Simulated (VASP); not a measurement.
```
Li2Se
1.0
    0.00000     2.97605     2.97605
    2.97605     0.00000     2.97605
    2.97605     2.97605     0.00000
Li Se
2 1
Direct
  0.75294   0.74897   0.76146
  0.26496   0.25983   0.23332
  0.98210   0.99120   0.00522
```

The numbers are results of PBE GGA, VASP's PBE PAW potentials (set 64) (plane waves; VASP), not measurements. Run with 400 eV cut-off, 5×5×5 Γ-centred mesh shifted by (0.5, 0.5, 0.5), Gaussian smearing of 0.010 eV, potentials Li_sv Se.

At this cut-off the stress carries a Pulay error, which pulls relaxed volumes low.

Question: Which forces act on the atoms, in eV/Å?

Answer: 
```
atom      Fx      Fy      Fz
----  ------  ------  ------
Li1   -0.156  -0.205  -0.140
Li2    0.083  -0.045  -0.326
Se3    0.073   0.250   0.466
```

Question: Give the stress tensor in GPa (positive for a compressed cell).

Answer: 
```
-0.56  -0.27   0.28
-0.27  -0.62   0.51
 0.28   0.51  -0.78
```
The pressure is its mean diagonal, -0.65 GPa.

The structure comes from a computed database's Li2Se entry; how it stands against other phases isn't given here. The cell was not relaxed at this level, atoms are displaced from their ideal sites.
